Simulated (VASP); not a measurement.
# Sr4Zr3TiO12 (Im-3m) in VASP: further runs

Runs on Sr4Zr3TiO12. Level: PBEsol. Tasks: single point.

Program: VASP 6.6.1. These are calculated values, not measurements. Logs are shortened: lines on timing, memory, paths and dates and some standing lists are left out, and cuts for length are marked.

**1. The cell of the first run**

The structure is cubic, space group Im-3m (No. 229). The conventional cell has a = 8.144 Å, b = 8.144 Å, c = 8.144 Å, α = 90.00°, β = 90.00°, γ = 90.00°. Sr (site symmetry -3m) has 12 O at 2.88 Å and 6 Zr at 3.53 Å and 2 Ti at 3.53 Å within 3.8 Å. Within 2.7 Å of Zr (site symmetry 4/mmm) lie 6 O at 2.04 to 2.10 Å. Ti (site symmetry m-3m) has 6 O at 1.97 Å within 2.6 Å. O (site symmetry 4mm) has 1 Ti at 1.97 Å and 1 Zr at 2.10 Å within 2.6 Å. O (site symmetry -4m2) has 2 Zr at 2.04 Å within 2.7 Å.

**2. Single point, PBEsol**

Contents of INCAR:

```
SYSTEM = Sr4Zr3TiO12
ALGO = Normal
EDIFF = 1E-6
ENCUT = 520
GGA = PS
ISIF = 2
ISMEAR = 0
LASPH = .TRUE.
LCHARG = .FALSE.
LREAL = Auto
LWAVE = .FALSE.
NBANDS = 96
NELM = 60
PREC = Accurate
SIGMA = 0.02
```

Contents of KPOINTS:

```
k-points
0
G
  2 2 2
  0 0 0
```

Contents of POSCAR:

```
Sr4Zr3TiO12
1.0
   -4.0720720084      4.0720720084      4.0720720084
    4.0720720084     -4.0720720084      4.0720720084
    4.0720720084      4.0720720084     -4.0720720084
Sr Zr Ti O
4 3 1 12
Direct
    0.5000000000      0.5000000000      0.5000000000
    0.0000000000      0.0000000000      0.5000000000
    0.0000000000      0.5000000000      0.0000000000
    0.5000000000      0.0000000000      0.0000000000
    0.0000000000      0.0000000000      0.0000000000
    0.5000000000      0.5000000000      0.0000000000
    0.5000000000      0.0000000000      0.5000000000
    0.0000000000      0.5000000000      0.5000000000
    0.0000000000      0.2577743703      0.2577743703
    0.5000000000      0.7500000000      0.2500000000
    0.5000000000      0.2500000000      0.7500000000
    0.0000000000      0.7422256297      0.7422256297
    0.2500000000      0.0000000000      0.2500000000
    0.7577743703      0.5000000000      0.2577743703
    0.7500000000      0.0000000000      0.7500000000
    0.2422256297      0.5000000000      0.7422256297
    0.2500000000      0.2500000000      0.0000000000
    0.7500000000      0.7500000000      0.0000000000
    0.7577743703      0.2577743703      0.5000000000
    0.2422256297      0.7422256297      0.5000000000
```

Potentials or basis: VASP PAW PBE potentials, release 64 (Sr_sv, Zr_sv, Ti_sv, O).

On the command line:

```
> cat potpaw_PBE.64/Sr_sv/POTCAR potpaw_PBE.64/Zr_sv/POTCAR potpaw_PBE.64/Ti_sv/POTCAR potpaw_PBE.64/O/POTCAR > POTCAR
> mpirun -np 1 vasp_std > vasp.out
```

OUTCAR:

```text
SYSTEM = Sr4Zr3TiO12
   EDIFF = 1E-6
   ENCUT = 520
   GGA = PS
   ISIF = 2
   ISMEAR = 0
   LASPH = .TRUE.
   LREAL = Auto
   NELM = 60
   PREC = Accurate

 ion  position               nearest neighbor table
   1  0.500  0.500  0.500-  10 2.88  11 2.88  18 2.88  17 2.88  15 2.88  13 2.88  14 2.88  19 2.88
                            20 2.88  12 2.88  16 2.88   9 2.88   5 3.53   6 3.53   6 3.53   7 3.53
   2  0.000  0.000  0.500-  13 2.88  15 2.88  17 2.88  18 2.88  11 2.88  10 2.88   9 2.88  19 2.88
                            20 2.88  12 2.88  14 2.88  16 2.88   5 3.53   5 3.53   6 3.53   8 3.53
   3  0.000  0.500  0.000-  17 2.88  18 2.88  10 2.88  13 2.88  15 2.88  11 2.88  12 2.88   9 2.88
                            20 2.88  19 2.88  14 2.88  16 2.88   5 3.53   8 3.53   6 3.53   5 3.53
   4  0.500  0.000  0.000-  10 2.88  11 2.88  13 2.88  15 2.88  17 2.88  18 2.88  14 2.88   9 2.88
                            19 2.88  20 2.88  16 2.88  12 2.88   5 3.53   7 3.53   6 3.53   6 3.53
   5  0.000  0.000  0.000-  13 2.04  15 2.04  17 2.04  18 2.04   9 2.10  12 2.10   3 3.53   4 3.53
                             1 3.53   2 3.53   2 3.53   3 3.53   4 3.53   1 3.53
   6  0.500  0.500  0.000-  10 2.04  11 2.04  17 2.04  18 2.04  14 2.10  16 2.10   3 3.53   4 3.53
                             1 3.53   2 3.53   1 3.53   4 3.53   3 3.53   2 3.53
   7  0.500  0.000  0.500-  10 2.04  11 2.04  13 2.04  15 2.04  19 2.10  20 2.10   3 3.53   4 3.53
                             1 3.53   2 3.53   4 3.53   1 3.53   2 3.53   3 3.53
   8  0.000  0.500  0.500-   9 1.97  12 1.97  14 1.97  16 1.97  19 1.97  20 1.97   3 3.53   4 3.53
                             1 3.53   2 3.53   3 3.53   2 3.53   1 3.53   4 3.53
   9  0.000  0.258  0.258-   8 1.97   5 2.10   3 2.88   1 2.88   2 2.88   4 2.88
  10  0.500  0.750  0.250-   6 2.04   7 2.04   1 2.88   4 2.88   2 2.88   3 2.88
  11  0.500  0.250  0.750-   6 2.04   7 2.04   1 2.88   4 2.88   3 2.88   2 2.88
  12  0.000  0.742  0.742-   8 1.97   5 2.10   4 2.88   2 2.88   3 2.88   1 2.88
  13  0.250  0.000  0.250-   5 2.04   7 2.04   2 2.88   4 2.88   1 2.88   3 2.88
  14  0.758  0.500  0.258-   8 1.97   6 2.10   3 2.88   1 2.88   2 2.88   4 2.88
  15  0.750  0.000  0.750-   5 2.04   7 2.04   2 2.88   4 2.88   3 2.88   1 2.88
  16  0.242  0.500  0.742-   8 1.97   6 2.10   4 2.88   1 2.88   3 2.88   2 2.88
  17  0.250  0.250  0.000-   5 2.04   6 2.04   4 2.88   1 2.88   3 2.88   2 2.88
  18  0.750  0.750  0.000-   5 2.04   6 2.04   4 2.88   2 2.88   3 2.88   1 2.88
  19  0.758  0.258  0.500-   8 1.97   7 2.10   3 2.88   1 2.88   2 2.88   4 2.88
  20  0.242  0.742  0.500-   8 1.97   7 2.10   4 2.88   1 2.88   2 2.88   3 2.88

  LATTYP: Found a body centered cubic cell.
 ALAT       =     8.1441440168

  Lattice vectors:

 A1 = (  -4.0720720084,   4.0720720084,   4.0720720084)
 A2 = (   4.0720720084,  -4.0720720084,   4.0720720084)
 A3 = (   4.0720720084,   4.0720720084,  -4.0720720084)

Analysis of symmetry for initial positions (statically):
=====================================================================
 Subroutine PRICEL returns:
 Original cell was already a primitive cell.

 Routine SETGRP: Setting up the symmetry group for a
 body centered cubic supercell.

 Subroutine GETGRP returns: Found 48 space group operations
 (whereof 16 operations were pure point group operations)
 out of a pool of 48 trial point group operations.

The static configuration has the point symmetry D_4h.
 The point group associated with its full space group is O_h .

Analysis of symmetry for dynamics (positions and initial velocities):
=====================================================================
 Subroutine PRICEL returns:
 Original cell was already a primitive cell.

 Routine SETGRP: Setting up the symmetry group for a
 body centered cubic supercell.

 Subroutine GETGRP returns: Found 48 space group operations
 (whereof 16 operations were pure point group operations)
 out of a pool of 48 trial point group operations.

The dynamic configuration has the point symmetry D_4h.
 The point group associated with its full space group is O_h .

 Subroutine INISYM returns: Found 48 space group operations
 (whereof 16 operations are pure point group operations),
 and found     1 'primitive' translations

----------------------------------------------------------------------------------------

                                     Primitive cell

  volume of cell :     270.0887

  direct lattice vectors                    reciprocal lattice vectors
    -4.072072008  4.072072008  4.072072008     0.000000000  0.122787613  0.122787613
     4.072072008 -4.072072008  4.072072008     0.122787613  0.000000000  0.122787613
     4.072072008  4.072072008 -4.072072008     0.122787613  0.122787613  0.000000000

  length of vectors
     7.053035611  7.053035611  7.053035611     0.173647907  0.173647907  0.173647907

  position of ions in fractional coordinates (direct lattice)
     0.500000000  0.500000000  0.500000000
     0.000000000  0.000000000  0.500000000
     0.000000000  0.500000000  0.000000000
     0.500000000  0.000000000  0.000000000
     0.000000000  0.000000000  0.000000000
     0.500000000  0.500000000  0.000000000
[... 12 lines left out ...]
     0.757774370  0.257774370  0.500000000
     0.242225630  0.742225630  0.500000000

  ion indices of the primitive-cell ions
   primitive index   ion index
                 1           1
                 2           2
                 3           3
                 4           4
                 5           5
                 6           6
[... 12 lines left out ...]
                19          19
                20          20

----------------------------------------------------------------------------------------

 KPOINTS: k-points

Automatic generation of k-mesh.
 Grid dimensions read from file:
 generate k-points for:    2    2    2

 Generating k-lattice:

  Cartesian coordinates                     Fractional coordinates (reciprocal lattice)
     0.000000000  0.061393806  0.061393806     0.500000000  0.000000000  0.000000000
     0.061393806  0.000000000  0.061393806     0.000000000  0.500000000  0.000000000
     0.061393806  0.061393806  0.000000000     0.000000000  0.000000000  0.500000000

  Length of vectors
     0.086823953  0.086823953  0.086823953

  Shift w.r.t. Gamma in fractional coordinates (k-lattice)
     0.000000000  0.000000000  0.000000000

 Subroutine IBZKPT returns following result:
 ===========================================

 Found      3 irreducible k-points:

 Following reciprocal coordinates:
            Coordinates               Weight
  0.000000  0.000000  0.000000      1.000000
  0.500000  0.000000  0.000000      6.000000
  0.500000  0.500000  0.500000      1.000000
   k-points           NKPTS =      3   k-points in BZ     NKDIM =      3   number of bands    NBANDS=     96
   number of dos      NEDOS =    301   number of ions     NIONS =     20
   total plane-waves  NPLWV = 157464
   dimension x,y,z NGX =    54 NGY =   54 NGZ =   54
   dimension x,y,z NGXF=   108 NGYF=  108 NGZF=  108
   ions per type =               4   3   1  12
   NGX,Y,Z   is equivalent  to a cutoff of  12.73, 12.73, 12.73 a.u.
   NGXF,Y,Z  is equivalent  to a cutoff of  25.46, 25.46, 25.46 a.u.
 SYSTEM =  Sr4Zr3TiO12
   PREC   = accura    normal or accurate (medium, high low for compatibility)
   ISTART =      0    job   : 0-new  1-cont  2-samecut
   ICHARG =      2    charge: 1-file 2-atom 10-const
   ISPIN  =      1    spin polarized calculation?
   LNONCOLLINEAR =      F non collinear calculations
   LSORBIT =      F    spin-orbit coupling
   LASPH  =      T    aspherical Exc in radial PAW
   ENCUT  =  520.0 eV  38.22 Ry    6.18 a.u.  13.11 13.11 13.11*2*pi/ulx,y,z
   NELM   =     60;   NELMIN=  2; NELMDL= -5     # of ELM steps
   EDIFF  = 0.1E-05   stopping-criterion for ELM
   LREAL  =      T    real-space projection
   EDIFFG = 0.1E-04   stopping-criterion for IOM
   NSW    =      0    number of steps for IOM
   IBRION =     -1    ionic relax: 0-MD 1-quasi-New 2-CG
   NFREE  =      0    steps in history (QN), initial steepest desc. (CG)
   ISIF   =      2    stress and relaxation
   ISYM   =      2    0-nonsym 1-usesym 2-fastsym
   POTIM  = 0.5000    time-step for ionic-motion
   TEBEG  =    0.0;   TEEND  =   0.0 temperature during run
   PSTRESS=    0.0 pullay stress
   NELECT =     160.0000    total number of electrons
   NUPDOWN=      -1.0000    fix difference up-down
   EMIN   =  10.00;   EMAX   =-10.00  energy-range for DOS
   EFERMI =   0.00;   METHOD = LEGACY
   ISMEAR =     0;   SIGMA  =   0.02  broadening in eV -4-tet -1-fermi 0-gaus
   EFERMI_NEDOS =   21; number of points for ismear=-14 and -15
   IALGO  =     38    algorithm
   IMIX   =      4    mixing-type and parameters
     AMIX     =   0.40;   BMIX     =  1.00
     AMIX_MAG =   1.60;   BMIX_MAG =  1.00
  volume/ion in A,a.u.               =      13.50        91.13
  Fermi-wavevector in a.u.,A,eV,Ry     =   1.374926  2.598234 25.720752  1.890422
  Thomas-Fermi vector in A             =   2.500308
   LORBIT       =      0    0 simple, 1 ext, 2 COOP (PROOUT), +10 PAW based schemes
   GGA     = PS    functional components
   LHFCALC =     F    Hartree Fock is set to
   AEXX    =    0.0000 exact exchange contribution
   IVDW    =     0    specifies the selected vdW correction
   LEPSILON=     F    determine dielectric tensor
   LRPA    =     F    only Hartree local field effects (RPA)
 non-spin polarized calculation
 Gauss-broadening in eV      SIGMA  =   0.02
  energy-cutoff  :      520.00
  volume of cell :      270.09
 maximum number of plane-waves:      7376
 NGX is ok and might be reduce to    54
   NGX = 27   NGY = 27   NGZ = 27

 number of electron     159.9999994 magnetization

 Free energy of the ion-electron system (eV)
  ---------------------------------------------------
  ext. energy  EPLUGINS =         0.00000000
  ---------------------------------------------------
  free energy    TOTEN  =      -171.12824026 eV

  energy without entropy =     -171.12824026  energy(sigma->0) =     -171.12824026

 E-fermi :   3.9788     XC(G=0): -11.0567

 val. band max:        3.8438462998   @ k =   0.5000   0.5000   0.5000
 cond. band min:       6.5462485492   @ k =   0.0000   0.0000   0.0000
 fundamental gap:      2.7024022495
 Fermi energy:         3.9788178924

 k-point     1 :       0.0000    0.0000    0.0000
  band No.  band energies     occupation
      1     -52.1728      2.00000
      2     -42.9306      2.00000
      3     -42.9223      2.00000
      4     -42.9223      2.00000
      5     -29.3293      2.00000
      6     -29.3065      2.00000
[... 84 lines left out ...]
     91       9.3410      0.00000
     92       9.6403      0.00000

 k-point     2 :       0.5000    0.0000    0.0000
  band No.  band energies     occupation
      1     -52.1729      2.00000
      2     -42.9278      2.00000
      3     -42.9251      2.00000
      4     -42.9223      2.00000
      5     -29.3196      2.00000
      6     -29.3185      2.00000
[... 84 lines left out ...]
     91       9.6391      0.00000
     92       9.9141      0.00000

 k-point     3 :       0.5000    0.5000    0.5000
  band No.  band energies     occupation
      1     -52.1729      2.00000
      2     -42.9278      2.00000
      3     -42.9278      2.00000
      4     -42.9196      2.00000
      5     -29.3202      2.00000
      6     -29.3202      2.00000
[... 84 lines left out ...]
     91       9.6555      0.00000
     92      10.0097      0.00000
 [bands above 92 left out]

------------------------ aborting loop because EDIFF is reached ----------------------------------------

  FORCE on cell =-STRESS in cart. coord.  units (eV):
  Direction    XX          YY          ZZ          XY          YZ          ZX
  --------------------------------------------------------------------------------------
  -------------------------------------------------------------------------------------
  Total        0.9226864      0.9226864      0.9226864     -0.0000000     -0.0000000      0.0000000
  in kB        5.4734145      5.4734145      5.4734145     -0.0000000     -0.0000000      0.0000000
  external PRESSURE =       5.4734145 kB  Pullay stress =       0.0000000 kB

 VOLUME and BASIS-vectors are now :
 -----------------------------------------------------------------------------
  energy-cutoff  :      520.00
  volume of cell :      270.09
      direct lattice vectors                 reciprocal lattice vectors
    -4.072072008  4.072072008  4.072072008     0.000000000  0.122787613  0.122787613
     4.072072008 -4.072072008  4.072072008     0.122787613  0.000000000  0.122787613
     4.072072008  4.072072008 -4.072072008     0.122787613  0.122787613  0.000000000

 POSITION                                       TOTAL-FORCE (eV/Angst)
 -----------------------------------------------------------------------------------
      2.03604      2.03604      2.03604         0.000000     -0.000000      0.000000
      2.03604      2.03604     -2.03604         0.000000     -0.000000      0.000000
      2.03604     -2.03604      2.03604         0.000000     -0.000000      0.000000
     -2.03604      2.03604      2.03604         0.000000     -0.000000     -0.000000
      0.00000      0.00000      0.00000         0.000000     -0.000000     -0.000000
      0.00000      0.00000      4.07207         0.000000     -0.000000      0.000000
[... 12 lines left out ...]
      0.00000      4.07207      2.09935         0.000000     -0.000000     -0.006888
      4.07207      0.00000      1.97272         0.000000      0.000000      0.006888
 -----------------------------------------------------------------------------------
    total drift:                               -0.000000     -0.000000      0.000000

  FREE ENERGIE OF THE ION-ELECTRON SYSTEM (eV)
  ---------------------------------------------------
  free  energy   TOTEN  =      -171.1282402606 eV

  energy  without entropy=     -171.1282402606  energy(sigma->0) =     -171.12824026
```

Run time: 2 min. Hardware: 1 thread of AMD EPYC 9R45 (Zen 5), shared host; peak memory 0.39 GiB.

Results:

| Item | Value |
| --- | --- |
| Free energy | -171.1282 eV |
| Pressure | 0.5 GPa |
| Largest force | 0.007 eV/Å |
| Band gap on the k mesh | 2.70 eV (least direct gap 2.79 eV) |

Forces on the atoms (eV/Å):
```
Sr   0.000  0.000  0.000
Sr   0.000  0.000  0.000
Sr   0.000  0.000  0.000
Sr   0.000  0.000  0.000
Zr   0.000  0.000  0.000
Zr   0.000  0.000  0.000
Zr   0.000  0.000  0.000
Ti   0.000  0.000  0.000
O   -0.007  0.000  0.000
O    0.000  0.000  0.000
O    0.000  0.000  0.000
O    0.007  0.000  0.000
O    0.000  0.000  0.000
O    0.000 -0.007  0.000
O    0.000  0.000  0.000
O    0.000  0.007  0.000
O    0.000  0.000  0.000
O    0.000  0.000  0.000
O    0.000  0.000 -0.007
O    0.000  0.000  0.007
```

Caveat: the k points lie up to 0.55 Å⁻¹ apart; the PAW data sets were made with another functional, which shifts forces and pressure a little. A k mesh can miss the band edges.

(Part 1 of 2 ends here.)
